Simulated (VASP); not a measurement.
## ZrSi2 with r2SCAN + rVV10: from relaxation to properties

What structure does ZrSi2 take at this level, and what are its properties? The steps: relaxing cell and atoms (r2SCAN + rVV10), density, ELF and potential (r2SCAN + rVV10), band structure (r2SCAN + rVV10), density of states (r2SCAN + rVV10), field gradients at the nuclei (r2SCAN + rVV10) and bands along the symmetry lines (r2SCAN + rVV10), changed input. The start is a cell from a database of measured crystal structures.

Program: VASP 6.6.1. Level of theory: r2SCAN with rVV10; plane waves and PAW (Zr_sv, Si). Results are calculated unless marked as measured.

The database entry behind the starting cell differs from later determinations by our own check (a about 0.3 % long), so it need not match the best structure at ambient conditions.

## Step 1: The structure

Before any relaxation, the start is as follows. It takes space group Cmcm (No. 63, orthorhombic). The conventional cell has a = 3.706 Å, b = 14.735 Å, c = 3.672 Å, α = 90.00°, β = 90.00°, γ = 90.00°. Nearest to Zr lie 10 Si at 2.72 to 2.97 Å. Si has 2 Si at 2.40 Å and 6 Zr at 2.72 to 2.97 Å nearest. Nearest to Si lie 4 Si at 2.61 Å and 4 Zr at 2.81 to 2.83 Å. Farther neighbours are not listed.

## Step 2: Relaxing cell and atoms (r2SCAN + rVV10)

The start need not lie at this functional's minimum. ISIF = 3 frees volume, shape and positions, and EDIFFG sets the threshold on forces and stress at which the search stops. r2SCAN adds the kinetic-energy density, costs more than a GGA and is run with LASPH. LUSE_VDW switches on a nonlocal correlation term for dispersion.

INCAR

```
SYSTEM = ZrSi2
PREC = Accurate
ENCUT = 400
EDIFF = 1E-06
NELM = 100
ISMEAR = 0
SIGMA = 0.05
LREAL = .FALSE.
ALGO = Normal
METAGGA = R2SCAN
LUSE_VDW = .TRUE.
IVDW_NL = 2
BPARAM = 11.95
CPARAM = 0.0093
LASPH = .TRUE.
NBANDS = 26
LORBIT = 11
LWAVE = .FALSE.
LCHARG = .FALSE.
KPAR = 4
IBRION = 2
NSW = 60
ISIF = 3
EDIFFG = -0.01
```

POSCAR

```
ZrSi2
1.0
    0.0000000000      0.0000000000     -3.6720000000
   -3.7060000000      0.0000000000      0.0000000000
   -1.8530000000      7.3675000000      0.0000000000
Zr Si
2 4
Direct
    0.7500000000      0.8946000000      0.2108000000
    0.2500000000      0.1054000000      0.7892000000
    0.7500000000      0.5522000000      0.8956000000
    0.2500000000      0.4478000000      0.1044000000
    0.7500000000      0.2496000000      0.5008000000
    0.2500000000      0.7504000000      0.4992000000
```

KPOINTS

```
Automatic mesh
0
Gamma
7 7 7
0 0 0
```

PAW data sets: Zr_sv and Si (PBE family, release 64).

Command:

```console
$ mpirun -np 4 vasp_std
```

Log:

```text
[banner, memory and clock lines left out]
running    4 mpi-ranks, on    1 nodes
 distrk:  each k-point on    1 cores,    4 groups
 distr:  one band on    1 cores,    1 groups

 POSCAR found type information on POSCAR ZrSi
 POSCAR found :  2 types and       6 ions
|                                                                             |
|               ----> ADVICE to this user running VASP <----                  |
|                                                                             |
|     You have switched on vdW-DFT.                                           |
|     This routine was written and supplied by Jiri Klimes. We recommend      |
|     that you carefully read and cite the following publications:            |
|       J. Klimes, D.R. Bowler, A. Michelides                                 |
|          J. Phys.: Cond Matt. 22 022201 (2010)                              |
|       J. Klimes, D.R. Bowler, A. Michelides                                 |
|          Phys. Rev. B. 83, 195131 (2011)                                    |
|     and references therein.                                                 |
|                                                                             |

|                                                                             |
|               ----> ADVICE to this user running VASP <----                  |
|                                                                             |
|     You enforced a specific xc type in the INCAR file but a different       |
|     [... a line on the potential file left out ...]
|     I HOPE YOU KNOW WHAT YOU ARE DOING!                                     |
|                                                                             |

 LDA part: xc-table for (None), standard interpolation
 POSCAR, INCAR and KPOINTS ok, starting setup
 FFT: planning ... GRIDC
 FFT: planning ... GRID_SOFT
 FFT: planning ... GRID
 WAVECAR not read
 entering main loop
       N       E                     dE             d eps       ncg     rms          rms(c)
Total rVV10 correction in eV:      0.5853760    45.4992893
Total rVV10 correction in eV:      0.5853760    45.4992893
Total rVV10 correction in eV:      0.5853760    45.4992893
Total rVV10 correction in eV:      0.5853760    45.4992893
DAV:   1     0.182685321537E+03    0.18269E+03   -0.17704E+04  3328   0.122E+03
DAV:   2    -0.765057825385E+02   -0.25919E+03   -0.25484E+03  3966   0.329E+02
DAV:   3    -0.979662952296E+02   -0.21461E+02   -0.21293E+02  6536   0.668E+01
DAV:   4    -0.987871619567E+02   -0.82087E+00   -0.81918E+00  4288   0.149E+01
DAV:   5    -0.988185237311E+02   -0.31362E-01   -0.31351E-01  5486   0.221E+00    0.272E+01
Total rVV10 correction in eV:      0.5658881    45.4992894
Total rVV10 correction in eV:      0.5658881    45.4992894
Total rVV10 correction in eV:      0.5658881    45.4992894
Total rVV10 correction in eV:      0.5658881    45.4992894
DAV:   6    -0.839747122651E+02    0.14844E+02   -0.10284E+01  4888   0.187E+01    0.949E+00
Total rVV10 correction in eV:      0.5590715    45.4992895
Total rVV10 correction in eV:      0.5590715    45.4992895
Total rVV10 correction in eV:      0.5590715    45.4992895
Total rVV10 correction in eV:      0.5590715    45.4992895
DAV:   7    -0.839515668377E+02    0.23145E-01   -0.11215E+00  4406   0.591E+00    0.326E+00
Total rVV10 correction in eV:      0.5590194    45.4992894
Total rVV10 correction in eV:      0.5590194    45.4992894
Total rVV10 correction in eV:      0.5590194    45.4992894
Total rVV10 correction in eV:      0.5590194    45.4992894
DAV:   8    -0.839766615717E+02   -0.25095E-01   -0.13036E-01  5122   0.166E+00    0.126E+00
Total rVV10 correction in eV:      0.5594006    45.4992894
Total rVV10 correction in eV:      0.5594006    45.4992894
Total rVV10 correction in eV:      0.5594006    45.4992894
Total rVV10 correction in eV:      0.5594006    45.4992894
DAV:   9    -0.839815026516E+02   -0.48411E-02   -0.12403E-02  4272   0.694E-01    0.281E-01
Total rVV10 correction in eV:      0.5597112    45.4992894
Total rVV10 correction in eV:      0.5597112    45.4992894
Total rVV10 correction in eV:      0.5597112    45.4992894
Total rVV10 correction in eV:      0.5597112    45.4992894
DAV:  10    -0.839820190351E+02   -0.51638E-03   -0.91094E-04  4504   0.219E-01    0.126E-01
Total rVV10 correction in eV:      0.5599505    45.4992894
Total rVV10 correction in eV:      0.5599505    45.4992894
Total rVV10 correction in eV:      0.5599505    45.4992894
Total rVV10 correction in eV:      0.5599505    45.4992894
DAV:  11    -0.839821771043E+02   -0.15807E-03   -0.19988E-04  4976   0.105E-01    0.318E-02
Total rVV10 correction in eV:      0.5600399    45.4992894
Total rVV10 correction in eV:      0.5600399    45.4992894
Total rVV10 correction in eV:      0.5600399    45.4992894
Total rVV10 correction in eV:      0.5600399    45.4992894
DAV:  12    -0.839822018764E+02   -0.24772E-04   -0.27882E-05  4472   0.392E-02    0.143E-02
Total rVV10 correction in eV:      0.5600852    45.4992894
Total rVV10 correction in eV:      0.5600852    45.4992894
Total rVV10 correction in eV:      0.5600852    45.4992894
Total rVV10 correction in eV:      0.5600852    45.4992894
DAV:  13    -0.839822037238E+02   -0.18473E-05   -0.41143E-06  3750   0.144E-02    0.269E-03
Total rVV10 correction in eV:      0.5600847    45.4992894
Total rVV10 correction in eV:      0.5600847    45.4992894
Total rVV10 correction in eV:      0.5600847    45.4992894
Total rVV10 correction in eV:      0.5600847    45.4992894
DAV:  14    -0.839822033771E+02    0.34669E-06   -0.22143E-07  2296   0.335E-03
Total rVV10 correction in eV:      0.5600868    45.4992894
Total rVV10 correction in eV:      0.5600868    45.4992894
Total rVV10 correction in eV:      0.5600868    45.4992894
Total rVV10 correction in eV:      0.5600868    45.4992894
Total rVV10 correction in eV:      0.5600865    45.4992894
Total rVV10 correction in eV:      0.5600865    45.4992894
Total rVV10 correction in eV:      0.5600865    45.4992894
Total rVV10 correction in eV:      0.5600865    45.4992894
   1 F= -.83982203E+02 E0= -.83981769E+02  d E =-.839822E+02
 curvature:   0.00 expect dE= 0.000E+00 dE for cont linesearch  0.000E+00
 trial: gam= 0.00000 g(F)=  0.101E-02 g(S)=  0.100E-01 ort = 0.000E+00 (trialstep = 0.100E+01)
 search vector abs. value=  0.110E-01
 bond charge predicted
       N       E                     dE             d eps       ncg     rms          rms(c)
Total rVV10 correction in eV:      0.5596534    45.4992894
Total rVV10 correction in eV:      0.5596534    45.4992894
Total rVV10 correction in eV:      0.5596534    45.4992894
Total rVV10 correction in eV:      0.5596534    45.4992894
DAV:   1    -0.840059947792E+02   -0.23791E-01   -0.12541E+00  3466   0.877E+00    0.157E+00
Total rVV10 correction in eV:      0.5574113    45.4992894
Total rVV10 correction in eV:      0.5574113    45.4992894
Total rVV10 correction in eV:      0.5574113    45.4992894
Total rVV10 correction in eV:      0.5574113    45.4992894
DAV:   2    -0.839895592195E+02    0.16436E-01   -0.90781E-02  4192   0.211E+00    0.593E-01
Total rVV10 correction in eV:      0.5562406    45.4992894
Total rVV10 correction in eV:      0.5562406    45.4992894
Total rVV10 correction in eV:      0.5562406    45.4992894
Total rVV10 correction in eV:      0.5562406    45.4992894
DAV:   3    -0.839851651428E+02    0.43941E-02   -0.24723E-02  4834   0.102E+00    0.286E-01
Total rVV10 correction in eV:      0.5564003    45.4992894
Total rVV10 correction in eV:      0.5564003    45.4992894
Total rVV10 correction in eV:      0.5564003    45.4992894
Total rVV10 correction in eV:      0.5564003    45.4992894
DAV:   4    -0.839853436744E+02   -0.17853E-03   -0.45754E-03  4652   0.335E-01    0.845E-02
Total rVV10 correction in eV:      0.5561063    45.4992894
Total rVV10 correction in eV:      0.5561063    45.4992894
Total rVV10 correction in eV:      0.5561063    45.4992894
Total rVV10 correction in eV:      0.5561063    45.4992894
DAV:   5    -0.839854450440E+02   -0.10137E-03   -0.11186E-03  5706   0.210E-01    0.785E-02
Total rVV10 correction in eV:      0.5560573    45.4992894
Total rVV10 correction in eV:      0.5560573    45.4992894
Total rVV10 correction in eV:      0.5560573    45.4992894
Total rVV10 correction in eV:      0.5560573    45.4992894
DAV:   6    -0.839855091944E+02   -0.64150E-04   -0.54328E-05  4376   0.476E-02    0.439E-02
Total rVV10 correction in eV:      0.5560474    45.4992894
Total rVV10 correction in eV:      0.5560474    45.4992894
Total rVV10 correction in eV:      0.5560474    45.4992894
Total rVV10 correction in eV:      0.5560474    45.4992894
DAV:   7    -0.839855258737E+02   -0.16679E-04   -0.41051E-05  5402   0.324E-02    0.920E-03
Total rVV10 correction in eV:      0.5560459    45.4992894
Total rVV10 correction in eV:      0.5560459    45.4992894
Total rVV10 correction in eV:      0.5560459    45.4992894
Total rVV10 correction in eV:      0.5560459    45.4992894
DAV:   8    -0.839855277786E+02   -0.19048E-05   -0.70259E-07  2606   0.614E-03    0.290E-03
Total rVV10 correction in eV:      0.5560458    45.4992894
Total rVV10 correction in eV:      0.5560458    45.4992894
Total rVV10 correction in eV:      0.5560458    45.4992894
Total rVV10 correction in eV:      0.5560458    45.4992894
DAV:   9    -0.839855281709E+02   -0.39236E-06   -0.10589E-07  2154   0.239E-03
Total rVV10 correction in eV:      0.5560478    45.4992894
Total rVV10 correction in eV:      0.5560478    45.4992894
Total rVV10 correction in eV:      0.5560478    45.4992894
Total rVV10 correction in eV:      0.5560478    45.4992894
Total rVV10 correction in eV:      0.5560468    45.4992894
Total rVV10 correction in eV:      0.5560468    45.4992894
Total rVV10 correction in eV:      0.5560468    45.4992894
Total rVV10 correction in eV:      0.5560468    45.4992894
   2 F= -.83985528E+02 E0= -.83985179E+02  d E =-.332479E-02
[...]
3 F= -.83986175E+02 E0= -.83985777E+02  d E =-.397145E-02
[...]
4 F= -.83987770E+02 E0= -.83987439E+02  d E =-.159556E-02
[...]
5 F= -.83987823E+02 E0= -.83987509E+02  d E =-.164856E-02
[...]
6 F= -.83988247E+02 E0= -.83987950E+02  d E =-.423937E-03
[...]
7 F= -.83988264E+02 E0= -.83987969E+02  d E =-.440612E-03
 curvature:  -0.82 expect dE=-0.467E-04 dE for cont linesearch -0.805E-07
 trial: gam= 0.06943 g(F)=  0.504E-04 g(S)=  0.628E-05 ort =-0.957E-05 (trialstep = 0.104E+01)
 search vector abs. value=  0.599E-04
 bond charge predicted
       N       E                     dE             d eps       ncg     rms          rms(c)
Total rVV10 correction in eV:      0.5595914    45.4992894
Total rVV10 correction in eV:      0.5595914    45.4992894
Total rVV10 correction in eV:      0.5595914    45.4992894
Total rVV10 correction in eV:      0.5595914    45.4992894
DAV:   1    -0.839882855210E+02   -0.22489E-04   -0.37618E-03  3354   0.449E-01    0.201E-02
Total rVV10 correction in eV:      0.5595970    45.4992894
Total rVV10 correction in eV:      0.5595970    45.4992894
Total rVV10 correction in eV:      0.5595970    45.4992894
Total rVV10 correction in eV:      0.5595970    45.4992894
DAV:   2    -0.839883083525E+02   -0.22831E-04   -0.14626E-04  4346   0.815E-02    0.925E-03
Total rVV10 correction in eV:      0.5596016    45.4992894
Total rVV10 correction in eV:      0.5596016    45.4992894
Total rVV10 correction in eV:      0.5596016    45.4992894
Total rVV10 correction in eV:      0.5596016    45.4992894
DAV:   3    -0.839883071500E+02    0.12024E-05   -0.94993E-06  4532   0.171E-02    0.363E-03
Total rVV10 correction in eV:      0.5596027    45.4992894
Total rVV10 correction in eV:      0.5596027    45.4992894
Total rVV10 correction in eV:      0.5596027    45.4992894
Total rVV10 correction in eV:      0.5596027    45.4992894
DAV:   4    -0.839883070278E+02    0.12228E-06   -0.89134E-07  2326   0.581E-03
Total rVV10 correction in eV:      0.5596034    45.4992894
Total rVV10 correction in eV:      0.5596034    45.4992894
Total rVV10 correction in eV:      0.5596034    45.4992894
Total rVV10 correction in eV:      0.5596034    45.4992894
Total rVV10 correction in eV:      0.5596033    45.4992894
Total rVV10 correction in eV:      0.5596033    45.4992894
Total rVV10 correction in eV:      0.5596033    45.4992894
Total rVV10 correction in eV:      0.5596033    45.4992894
   8 F= -.83988307E+02 E0= -.83988002E+02  d E =-.430357E-04
 trial-energy change:   -0.000043  1 .order   -0.000042   -0.000058   -0.000025
 step:   1.8125(harm=  1.8125)  dis= 0.00186  next Energy=   -83.988315 (dE=-0.508E-04)
 reached required accuracy - stopping structural energy minimisation
```

Elapsed: 4 min, on 4 MPI ranks of Intel Xeon 6975P-C (Granite Rapids), shared host; peak memory 1.5 GiB; 16 min of CPU time.

The logs omit lines about the potential files and the build; timing stands in the text.

OUTCAR, selected parts (step 2):

```text
ion  position               nearest neighbor table
   1  0.750  0.895  0.211-   4 2.72   4 2.72   4 2.72   4 2.72   6 2.81   6 2.81   5 2.83   5 2.83
                             3 2.97   3 2.97   2 3.61   2 3.61
   2  0.250  0.105  0.789-   3 2.72   3 2.72   3 2.72   3 2.72   5 2.81   5 2.81   6 2.83   6 2.83
                             4 2.97   4 2.97   1 3.61   1 3.61
   3  0.750  0.552  0.896-   4 2.40   4 2.40   2 2.72   2 2.72   2 2.72   2 2.72   1 2.97   1 2.97

  LATTYP: Found a base centered orthorhombic cell.
 ALAT       =     3.7060000000
 B/A-ratio  =     3.9759848894
 C/A-ratio  =     0.9908256881

 Subroutine GETGRP returns: Found  8 space group operations
 (whereof  4 operations were pure point group operations)

The static configuration has the point symmetry C_2h.
 The point group associated with its full space group is D_2h.

 Found     64 irreducible k-points:

   k-points           NKPTS =     64   k-points in BZ     NKDIM =     64   number of bands    NBANDS=     26

   dimension x,y,z NGX =    24 NGY =   24 NGZ =   50
   dimension x,y,z NGXF=    48 NGYF=   48 NGZF=  100

   ENCUT  =  400.0 eV  29.40 Ry    5.42 a.u.   5.99  6.04 12.39*2*pi/ulx,y,z

   NELECT =      40.0000    total number of electrons

 k-points in reciprocal lattice and weights: Automatic mesh
   0.00000000  0.00000000  0.00000000       0.003
   0.14285714  0.00000000  0.00000000       0.006
   0.28571429  0.00000000  0.00000000       0.006
   0.42857143  0.00000000  0.00000000       0.006
   0.00000000  0.14285714 -0.00000000       0.012
   0.14285714  0.14285714 -0.00000000       0.023
   0.28571429  0.14285714 -0.00000000       0.023
   0.42857143  0.14285714 -0.00000000       0.023
   0.00000000  0.28571429 -0.00000000       0.012
[...]
0.28571429 -0.14285714  0.42857143       0.012
   0.42857143 -0.14285714  0.42857143       0.012

 average (electrostatic) potential at core
       1 -78.7546       2 -78.7546       3 -82.4105       4 -82.4105       5 -82.4288
       6 -82.4288

 E-fermi :  10.1166

 k-point     1 :       0.0000    0.0000    0.0000
  band No.  band energies     occupation
    ...
     15       7.1453      2.00000
     16       7.4823      2.00000
     17       7.4890      2.00000
     18       7.5931      2.00000
     19       7.6621      2.00000
     20      10.1508      0.33405
     21      11.3778      0.00000
     22      11.6046      0.00000
     23      11.6347      0.00000
     24      11.8885      0.00000
    ...

 k-point     2 :       0.1429    0.0000    0.0000
  band No.  band energies     occupation
    ...
     15       7.2967      2.00000
     16       7.4975      2.00000
     17       7.6874      2.00000
     18       7.7907      2.00000
     19       8.5575      2.00000
     20      10.3498      0.00000
     21      10.7716      0.00000
     22      10.9765      0.00000
     23      11.1490      0.00000
     24      12.4654      0.00000
    ...

 k-point     3 :       0.2857    0.0000    0.0000
  band No.  band energies     occupation
    ...
     17       7.8282      2.00000
     18       7.9473      2.00000
     19       9.4342      2.00000
     20       9.6968      2.00000
     21       9.8943      2.00000
     22      10.7160      0.00000
     23      12.0934      0.00000
     24      12.1471      0.00000
     25      12.5681      0.00000
     26      12.8360      0.00000

  Total       -0.0205876     -0.0002530      0.0096951      0.0000000      0.0000000      0.0000000
  in kB       -0.3300196     -0.0040562      0.1554119      0.0000000      0.0000000      0.0000000
  external PRESSURE =      -0.0595546 kB  Pullay stress =       0.0000000 kB

  energy-cutoff  :      400.00
  volume of cell :       99.95
      direct lattice vectors                 reciprocal lattice vectors
     0.000000000 -0.000000000 -3.658304390     0.000000000  0.000000000 -0.273350682
    -3.683025198  0.000000000  0.000000000    -0.271515927 -0.067402762  0.000000000
    -1.841512599  7.418093614  0.000000000     0.000000000  0.134805524 -0.000000000

 POSITION                                       TOTAL-FORCE (eV/Angst)
 -----------------------------------------------------------------------------------
     -3.68303      1.57282     -2.74373         0.000000     -0.006147     -0.000000
     -1.84151      5.84527     -0.91458         0.000000      0.006147      0.000000
     -3.68303      6.64907     -2.74373         0.000000      0.005957      0.000000
     -1.84151      0.76903     -0.91458        -0.000000     -0.005957     -0.000000
     -1.84151      3.70579     -2.74373         0.000000      0.004267      0.000000
     -3.68303      3.71230     -0.91458        -0.000000     -0.004267     -0.000000
 -----------------------------------------------------------------------------------
    total drift:                               -0.000000      0.000000     -0.000000

  FREE ENERGIE OF THE ION-ELECTRON SYSTEM (eV)
  ---------------------------------------------------
  free  energy   TOTEN  =       -83.9883070278 eV

  energy  without entropy=      -83.9876965776  energy(sigma->0) =      -83.98800180

 reached required accuracy - stopping structural energy minimisation

 total charge
# of ion       s       p       d       tot
------------------------------------------
    1        2.147   5.991   1.750   9.888
    2        2.147   5.991   1.750   9.888
    3        0.767   0.954   0.000   1.721
    4        0.767   0.954   0.000   1.721
    5        0.748   0.885   0.000   1.633
    6        0.748   0.885   0.000   1.633
--------------------------------------------------
tot          7.323  15.661   3.499  26.483

[... 3 further parts left out ...]
```

The PAW data sets were made with PBE, which is usual practice but a small mismatch for other functionals. The run keeps the 8 symmetry operations of its start, so it cannot find a distortion of lower symmetry.

[end of part 1 of 6]

[Lines on the potential files, build, host, timing and source positions are cut from VASP's logs without a mark.]

[Logs are printed without paths, hosts, clocks, repeated set-up lines and the standing remarks that a program may print on its own settings, such as how far it seeks lower states.]

[Hosts, paths, dates, database ids (printed as entryN), source tags and the programs' standing remarks are cut or masked in the printed files.]

[A measured line is paired with the nearest computed mode of its activity, which favours agreement.]

[In band tables of VASP the shares of atoms and orbitals are scaled to a sum of 1 inside the atoms' spheres.]
